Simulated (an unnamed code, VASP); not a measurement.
**PtSe2 in two plane-wave programs**

One calculation is typed for both programs; each brings its own data sets. How far apart do they land? The cell is taken from a series of runs on this material, whose earlier steps may have relaxed, scaled, displaced or heated it; both programs get it as it stands.

Method: plane waves, with VASP 6.6.1 beside it; PBE, in the unnamed code.

### Step 1. The structure

The cell holds 3 atoms: 1 Pt and 2 Se. Cell: a = 3.786 Å, b = 3.786 Å, c = 29.927 Å, α = 90.0°, β = 90.0°, γ = 120.0°. Vacuum lies along c.

### Step 2. VASP: zone-centre phonons, PBE, pair 1

Second derivatives magnify differences that forces hide, and they need a tight electronic threshold.

Lines of VASP's logs that name or quote its potential files are left out.

INCAR reads:

```
SYSTEM = PtSe2
PREC = Accurate
ENCUT = 500
EDIFF = 1E-08
NELM = 120
ISMEAR = 0
SIGMA = 0.01
LREAL = .FALSE.
ALGO = Normal
GGA = PE
NBANDS = 17
LASPH = .TRUE.
LORBIT = 11
LWAVE = .FALSE.
LCHARG = .FALSE.
ISIF = 2
IBRION = 8
GGA_COMPAT = .FALSE.
EFERMI = MIDGAP
NELMDL = -8
KPAR = 2
```

POSCAR reads:

```
PtSe2
1.0
    3.7856370320      0.0000000000      0.0000000000
   -1.8928185160      3.2784578392      0.0000000000
    0.0000000000      0.0000000000     29.9272000000
Pt Se
1 2
Direct
    0.0000000000      0.0000000000      0.3341441899
    0.3333333333      0.6666666667      0.3771639509
    0.6666666667      0.3333333333      0.2911244289
```

KPOINTS reads:

```
Automatic mesh
0
Gamma
9 9 1
0 0 0
```

PAW data sets: Pt and Se (PBE family, release 64).

Run with:

```bash
$ mpirun -np 2 vasp_std
```

Numbers of over 12 decimals in the logs are rounded to 6 here.

The log of the run:

```text
[banner, memory and clock lines left out]
running    2 mpi-ranks, on    1 nodes
 distrk:  each k-point on    1 cores,    2 groups
 distr:  one band on    1 cores,    1 groups

 POSCAR found type information on POSCAR PtSe
 POSCAR found :  2 types and       3 ions
 LDA part: xc-table for (Slater+PW92), standard interpolation
 POSCAR, INCAR and KPOINTS ok, starting setup
 FFT: planning ... GRIDC
 FFT: planning ... GRID_SOFT
 FFT: planning ... GRID
 WAVECAR not read
 entering main loop
       N       E                     dE             d eps       ncg     rms          rms(c)
DAV:   1     0.173563151427E+03    0.17356E+03   -0.65920E+03   408   0.872E+02
DAV:   2     0.485075603708E+01   -0.16871E+03   -0.15965E+03   696   0.150E+02
DAV:   3    -0.148383107395E+02   -0.19689E+02   -0.19571E+02   532   0.687E+01
DAV:   4    -0.151382515384E+02   -0.29994E+00   -0.29933E+00   544   0.101E+01
DAV:   5    -0.151439451246E+02   -0.56936E-02   -0.56889E-02   549   0.128E+00
DAV:   6    -0.151441455108E+02   -0.20039E-03   -0.20037E-03   614   0.222E-01
DAV:   7    -0.151441523450E+02   -0.68342E-05   -0.68338E-05   589   0.338E-02
DAV:   8    -0.151441524881E+02   -0.14306E-06   -0.14299E-06   605   0.367E-03    0.116E+01
DAV:   9    -0.145201964403E+02    0.62396E+00   -0.50615E+00   483   0.204E+01    0.667E+00
DAV:  10    -0.143390240217E+02    0.18117E+00   -0.14573E+00   459   0.116E+01    0.306E+00
DAV:  11    -0.142930181934E+02    0.46006E-01   -0.10866E-01   519   0.307E+00    0.713E-01
DAV:  12    -0.142887756276E+02    0.42426E-02   -0.26081E-02   567   0.136E+00    0.205E-01
DAV:  13    -0.142889286788E+02   -0.15305E-03   -0.15093E-03   533   0.263E-01    0.172E-01
DAV:  14    -0.142891646760E+02   -0.23600E-03   -0.28041E-04   529   0.153E-01    0.117E-01
[...]
DAV:  24    -0.142891736694E+02   -0.11622E-05   -0.19818E-08   432   0.664E-04    0.184E-04
DAV:  25    -0.142891752444E+02   -0.15750E-05   -0.50009E-08   436   0.738E-04    0.847E-04
DAV:  26    -0.142891755401E+02   -0.29573E-06   -0.12880E-08   436   0.521E-04    0.168E-04
DAV:  27    -0.142891757218E+02   -0.18161E-06   -0.33433E-09   450   0.309E-04    0.146E-04
DAV:  28    -0.142891759082E+02   -0.18643E-06   -0.80064E-10   405   0.151E-04    0.142E-04
DAV:  29    -0.142891759746E+02   -0.66438E-07    0.40022E-10   417   0.697E-05    0.742E-05
DAV:  30    -0.142891760271E+02   -0.52491E-07    0.20484E-11   380   0.967E-05    0.535E-05
DAV:  31    -0.142891760341E+02   -0.69574E-08    0.79334E-10   442   0.320E-05
   1 F= -.14289176E+02 E0= -.14289176E+02  d E =0.000000E+00
 Linear response reoptimize wavefunctions to high precision
DAV:   1    -0.142891760383E+02   -0.42221E-08    0.79355E-10   373   0.218E-05
DAV:   2    -0.142891760384E+02   -0.15007E-09    0.81679E-10   439   0.698E-06
DAV:   3    -0.142891760383E+02    0.99135E-10    0.80455E-10   358   0.241E-06
 Linear response DOF=           4
 Linear response progress:
  Degree of freedom:   1/  4
       N       E                     dE             d eps       ncg     rms          rms(c)
RMM:   1    -0.253577526491E+00   -0.25358E+00   -0.25293E-01  1543   0.331E+00
RMM:   2    -0.246949119050E+00    0.66284E-02   -0.76187E-03  1319   0.520E-01    0.209E-01
RMM:   3    -0.246792699355E+00    0.15642E-03   -0.46010E-04  1280   0.129E-01    0.126E-01
RMM:   4    -0.247354251858E+00   -0.56155E-03   -0.74674E-04  1336   0.152E-01    0.228E-02
RMM:   5    -0.247328109105E+00    0.26143E-04   -0.45649E-05  1344   0.417E-02    0.990E-03
RMM:   6    -0.247334028070E+00   -0.59190E-05   -0.90360E-06  1406   0.166E-02    0.183E-03
RMM:   7    -0.247320736292E+00    0.13292E-04   -0.14237E-06  1457   0.656E-03    0.121E-03
RMM:   8    -0.247311993753E+00    0.87425E-05   -0.30756E-07  1413   0.217E-03    0.190E-04
RMM:   9    -0.247309850703E+00    0.21431E-05   -0.98750E-08  1533   0.703E-04    0.205E-04
RMM:  10    -0.247310583006E+00   -0.73230E-06   -0.52302E-08  1474   0.463E-04    0.338E-05
RMM:  11    -0.247310953576E+00   -0.37057E-06   -0.82023E-08  1538   0.109E-04    0.141E-05
RMM:  12    -0.247311075486E+00   -0.12191E-06   -0.48819E-08  1493   0.324E-05    0.238E-06
RMM:  13    -0.247311093496E+00   -0.18010E-07    0.15005E-08  1597   0.103E-05    0.322E-06
RMM:  14    -0.247311074093E+00    0.19403E-07    0.23954E-09  1502   0.872E-06    0.348E-07
RMM:  15    -0.247311072482E+00    0.16107E-08    0.79567E-09  1406   0.544E-06    0.371E-07
 first order change of Fermi-energy   0.31977E-03
 force on displaced ion       1 direction 1 : -14.006   0.000   0.000
 Linear response progress:
  Degree of freedom:   2/  4
       N       E                     dE             d eps       ncg     rms          rms(c)
RMM:   1    -0.290615334251E+00   -0.29062E+00   -0.25128E-01   764   0.332E+00
RMM:   2    -0.284026109483E+00    0.65892E-02   -0.76382E-03   642   0.553E-01    0.218E-01
RMM:   3    -0.283794221901E+00    0.23189E-03   -0.86202E-04   701   0.163E-01    0.126E-01
RMM:   4    -0.284204479719E+00   -0.41026E-03   -0.63462E-04   716   0.137E-01    0.441E-02
RMM:   5    -0.284326374412E+00   -0.12189E-03   -0.85242E-05   719   0.450E-02    0.179E-02
RMM:   6    -0.284312413136E+00    0.13961E-04   -0.54627E-05   703   0.372E-02    0.473E-03
RMM:   7    -0.284308847915E+00    0.35652E-05   -0.44570E-06   709   0.120E-02    0.203E-03
RMM:   8    -0.284280842950E+00    0.28005E-04   -0.15975E-07   730   0.255E-03    0.458E-04
RMM:   9    -0.284283526432E+00   -0.26835E-05   -0.24462E-08   722   0.546E-04    0.199E-04
RMM:  10    -0.284282919327E+00    0.60711E-06   -0.26545E-08   735   0.452E-04    0.945E-05
RMM:  11    -0.284282781606E+00    0.13772E-06   -0.52137E-08   744   0.209E-04    0.772E-05
RMM:  12    -0.284283246630E+00   -0.46502E-06   -0.84583E-08   736   0.247E-04    0.363E-05
RMM:  13    -0.284283604936E+00   -0.35831E-06   -0.12429E-07   773   0.149E-04    0.242E-05
RMM:  14    -0.284283359149E+00    0.24579E-06   -0.18269E-07   770   0.113E-04    0.167E-05
RMM:  15    -0.284283319491E+00    0.39658E-07   -0.16937E-07   773   0.510E-05    0.864E-06
RMM:  16    -0.284283268735E+00    0.50756E-07   -0.58030E-08   786   0.580E-05    0.528E-06
RMM:  17    -0.284283266303E+00    0.24318E-08   -0.43631E-08   785   0.276E-05    0.559E-06
 first order change of Fermi-energy   0.69948E-03
 force on displaced ion       1 direction 3 :  -0.000  -0.000 -15.728
 Linear response progress:
  Degree of freedom:   3/  4
       N       E                     dE             d eps       ncg     rms          rms(c)
RMM:   1    -0.762814002837E-01   -0.76281E-01    0.61980E-02  3337   0.150E+00
RMM:   2    -0.755736299765E-01    0.70777E-03   -0.22560E-03  2199   0.244E-01    0.105E-01
RMM:   3    -0.755662592275E-01    0.73707E-05   -0.10685E-04  2257   0.514E-02    0.603E-02
RMM:   4    -0.756060386026E-01   -0.39779E-04   -0.27171E-05  2400   0.363E-02    0.579E-03
RMM:   5    -0.755969987751E-01    0.90398E-05   -0.40736E-07  2468   0.592E-03    0.203E-03
RMM:   6    -0.755911795099E-01    0.58193E-05   -0.19543E-07  2502   0.227E-03    0.409E-04
RMM:   7    -0.755921859798E-01   -0.10065E-05   -0.12772E-08  2520   0.716E-04    0.124E-04
RMM:   8    -0.755923047583E-01   -0.11878E-06    0.83906E-08  2559   0.209E-04    0.608E-05
RMM:   9    -0.755922584670E-01    0.46291E-07   -0.45499E-08  2551   0.797E-05    0.334E-05
RMM:  10    -0.755922209936E-01    0.37473E-07   -0.29705E-08  2491   0.738E-05    0.648E-06
RMM:  11    -0.755922422625E-01   -0.21269E-07   -0.62942E-08  2650   0.177E-05    0.382E-06
RMM:  12    -0.755922608530E-01   -0.18590E-07   -0.26670E-08  2496   0.120E-05    0.117E-06
RMM:  13    -0.755922645869E-01   -0.37339E-08   -0.30180E-08  2300   0.745E-06    0.395E-07
 first order change of Fermi-energy   0.25890E-03
 force on displaced ion       2 direction 1 :  -7.646  -0.001   0.000
 Linear response progress:
  Degree of freedom:   4/  4
       N       E                     dE             d eps       ncg     rms          rms(c)
RMM:   1    -0.113877497944E+00   -0.11388E+00    0.54586E-02   920   0.144E+00
RMM:   2    -0.112860370066E+00    0.10171E-02   -0.21461E-03   655   0.247E-01    0.152E-01
RMM:   3    -0.112672327575E+00    0.18804E-03   -0.16609E-04   725   0.593E-02    0.944E-02
RMM:   4    -0.112579710203E+00    0.92617E-04   -0.12390E-04   735   0.593E-02    0.233E-02
RMM:   5    -0.112585153452E+00   -0.54432E-05   -0.23423E-05   733   0.237E-02    0.797E-03
RMM:   6    -0.112610135836E+00   -0.24982E-04   -0.18209E-06   716   0.654E-03    0.268E-03
RMM:   7    -0.112617414680E+00   -0.72788E-05   -0.26862E-07   737   0.222E-03    0.788E-04
RMM:   8    -0.112618118448E+00   -0.70377E-06    0.48118E-09   739   0.752E-04    0.494E-04
RMM:   9    -0.112619309047E+00   -0.11906E-05   -0.87682E-09   733   0.862E-04    0.249E-04
RMM:  10    -0.112622570767E+00   -0.32617E-05   -0.22641E-08   728   0.465E-04    0.175E-04
RMM:  11    -0.112626155353E+00   -0.35846E-05   -0.59983E-08   749   0.561E-04    0.779E-05
RMM:  12    -0.112626982912E+00   -0.82756E-06   -0.48368E-08   778   0.290E-04    0.400E-05
RMM:  13    -0.112627230959E+00   -0.24805E-06   -0.32705E-07   760   0.148E-04    0.260E-05
RMM:  14    -0.112627323697E+00   -0.92737E-07   -0.71744E-08   795   0.139E-04    0.126E-05
RMM:  15    -0.112627357455E+00   -0.33758E-07   -0.20630E-08   788   0.598E-05    0.763E-06
RMM:  16    -0.112627374965E+00   -0.17510E-07   -0.41499E-08   791   0.493E-05    0.349E-06
RMM:  17    -0.112627394203E+00   -0.19238E-07   -0.27338E-08   761   0.326E-05    0.254E-06
RMM:  18    -0.112627404399E+00   -0.10196E-07    0.99505E-09   712   0.188E-05    0.132E-06
RMM:  19    -0.112627410421E+00   -0.60222E-08    0.10369E-08   687   0.163E-05    0.557E-07
 first order change of Fermi-energy  -0.53735E+00
 force on displaced ion       2 direction 3 :  -0.000   0.000  -9.421
 Linear response finished
```

Parts of OUTCAR (step 2):

```text
ion  position               nearest neighbor table
   1  0.000  0.000  0.334-   2 2.54   3 2.54   2 2.54   3 2.54   2 2.54   3 2.54
   2  0.333  0.667  0.377-   1 2.54   1 2.54   1 2.54
   3  0.667  0.333  0.291-   1 2.54   1 2.54   1 2.54

  LATTYP: Found a hexagonal cell.
 ALAT       =     3.7856370320
 C/A-ratio  =     7.9054594371

 Subroutine GETGRP returns: Found 12 space group operations
 (whereof  6 operations were pure point group operations)

The static configuration has the point symmetry C_3v.
 The point group associated with its full space group is D_3d.

 Found     12 irreducible k-points:

   k-points           NKPTS =     12   k-points in BZ     NKDIM =     12   number of bands    NBANDS=     17

   dimension x,y,z NGX =    28 NGY =   28 NGZ =  224
   dimension x,y,z NGXF=    56 NGYF=   56 NGZF=  448

   ENCUT  =  500.0 eV  36.75 Ry    6.06 a.u.   6.90  6.90 54.56*2*pi/ulx,y,z

   NELECT =      22.0000    total number of electrons

 k-points in reciprocal lattice and weights: Automatic mesh
   0.00000000  0.00000000  0.00000000       0.012
   0.11111111 -0.00000000  0.00000000       0.074
   0.22222222 -0.00000000  0.00000000       0.074
   0.33333333 -0.00000000  0.00000000       0.074
   0.44444444 -0.00000000  0.00000000       0.074
   0.11111111  0.11111111  0.00000000       0.074
   0.22222222  0.11111111  0.00000000       0.148
   0.33333333  0.11111111  0.00000000       0.148
   0.44444444  0.11111111  0.00000000       0.074
   0.22222222  0.22222222  0.00000000       0.074
   0.33333333  0.22222222  0.00000000       0.148
   0.33333333  0.33333333  0.00000000       0.025

 average (electrostatic) potential at core
       1 -77.9692       2 -61.9695       3 -61.9695

  Total       -0.7125348     -0.7125348     -0.0175828     -0.0000000      0.0000000      0.0000000
  in kB       -3.0735624     -3.0735624     -0.0758446     -0.0000000      0.0000000      0.0000000
  external PRESSURE =      -2.0743231 kB  Pullay stress =       0.0000000 kB

  energy-cutoff  :      500.00
  volume of cell :      371.43
      direct lattice vectors                 reciprocal lattice vectors
     3.785637032  0.000000000  0.000000000     0.264156334  0.152510731  0.000000000
    -1.892818516  3.278457839  0.000000000     0.000000000  0.305021461  0.000000000
     0.000000000  0.000000000 29.927200000     0.000000000  0.000000000  0.033414419

 POSITION                                       TOTAL-FORCE (eV/Angst)
 -----------------------------------------------------------------------------------
      0.00000      0.00000     10.00000         0.000000      0.000000     -0.000000
     -0.00000      2.18564     11.28746        -0.000000     -0.000000     -0.001540
      1.89282      1.09282      8.71254         0.000000      0.000000      0.001540
 -----------------------------------------------------------------------------------
    total drift:                               -0.000000      0.000000     -0.000036

 Eigenvectors and eigenvalues of the dynamical matrix
 ----------------------------------------------------

   1 f  =    6.635924 THz    41.694743 2PiTHz  221.350615 cm-1    27.443966 meV
             X         Y         Z           dx          dy          dz
      0.000000  0.000000 10.000000    -0.000000   -0.000000   -0.668936
     -0.000000  2.185639 11.287461     0.000000    0.000000    0.525607
      1.892819  1.092819  8.712539     0.000000    0.000000    0.525607

   2 f  =    6.263373 THz    39.353933 2PiTHz  208.923631 cm-1    25.903217 meV
             X         Y         Z           dx          dy          dz
      0.000000  0.000000 10.000000     0.668792    0.000008   -0.000000
     -0.000000  2.185639 11.287461    -0.525698   -0.000007   -0.000000
      1.892819  1.092819  8.712539    -0.525698   -0.000007    0.000000

   3 f  =    6.263373 THz    39.353933 2PiTHz  208.923631 cm-1    25.903217 meV
             X         Y         Z           dx          dy          dz
      0.000000  0.000000 10.000000     0.000008   -0.668792    0.000000
     -0.000000  2.185639 11.287461    -0.000007    0.525698   -0.000000
      1.892819  1.092819  8.712539    -0.000007    0.525698   -0.000000

   4 f  =    5.830292 THz    36.632806 2PiTHz  194.477613 cm-1    24.112140 meV
             X         Y         Z           dx          dy          dz
      0.000000  0.000000 10.000000     0.000000    0.000000   -0.000000
     -0.000000  2.185639 11.287461    -0.000000   -0.000000    0.707107
      1.892819  1.092819  8.712539     0.000000    0.000000   -0.707107

   5 f  =    5.064284 THz    31.819836 2PiTHz  168.926337 cm-1    20.944187 meV
             X         Y         Z           dx          dy          dz
      0.000000  0.000000 10.000000     0.000000    0.000000   -0.000000
     -0.000000  2.185639 11.287461     0.707107    0.000004    0.000000
      1.892819  1.092819  8.712539    -0.707107   -0.000004   -0.000000

   6 f  =    5.064284 THz    31.819836 2PiTHz  168.926337 cm-1    20.944187 meV
             X         Y         Z           dx          dy          dz
      0.000000  0.000000 10.000000     0.000000    0.000000    0.000000
     -0.000000  2.185639 11.287461    -0.000004    0.707107    0.000000
      1.892819  1.092819  8.712539     0.000004   -0.707107   -0.000000

   7 f/i=    0.000519 THz     0.003261 2PiTHz    0.017310 cm-1     0.002146 meV
             X         Y         Z           dx          dy          dz
      0.000000  0.000000 10.000000    -0.702195    0.244212   -0.000000
     -0.000000  2.185639 11.287461    -0.446665    0.155343   -0.000000
      1.892819  1.092819  8.712539    -0.446665    0.155343   -0.000000

   8 f/i=    0.000519 THz     0.003261 2PiTHz    0.017310 cm-1     0.002146 meV
             X         Y         Z           dx          dy          dz
      0.000000  0.000000 10.000000    -0.244212   -0.702195    0.000000
     -0.000000  2.185639 11.287461    -0.155343   -0.446665    0.000000
      1.892819  1.092819  8.712539    -0.155343   -0.446665    0.000000

   9 f/i=    0.000733 THz     0.004608 2PiTHz    0.024465 cm-1     0.003033 meV
             X         Y         Z           dx          dy          dz
      0.000000  0.000000 10.000000    -0.000000    0.000000    0.743320
     -0.000000  2.185639 11.287461    -0.000000    0.000000    0.473009
      1.892819  1.092819  8.712539    -0.000000    0.000000    0.473009

 ELASTIC MODULI CONTR FROM IONIC RELAXATION (kBar)
 Direction    XX          YY          ZZ          XY          YZ          ZX
 --------------------------------------------------------------------------------
 XX        -128.2470    -72.9916   -125.7189     -0.0000     58.0606      0.0000
 YY         -72.9916   -128.2470   -125.7189     -0.0000    -58.0606      0.0000
 ZZ        -125.7189   -125.7189   -157.0797     -0.0000      0.0000      0.0000
 XY          -0.0000     -0.0000     -0.0000    -27.6277     -0.0000     54.8512
 YZ          58.0606    -58.0606      0.0000     -0.0000   -122.0167      0.0000
 ZX           0.0000      0.0000      0.0000     54.8512      0.0000   -108.9000
 --------------------------------------------------------------------------------
```

(Continued in part 2 of 2.)

[Lines on the potential files, build, host, timing and source positions are cut from VASP's logs without a mark.]

[Logs are printed without paths, hosts, clocks, repeated set-up lines and the standing remarks that a program may print on its own settings, such as how far it seeks lower states.]

[Hosts, paths, dates, database ids (printed as entryN), source tags and the programs' standing remarks are cut or masked in the printed files.]

[VASP runs that did not converge can be left out without a line of their own.]
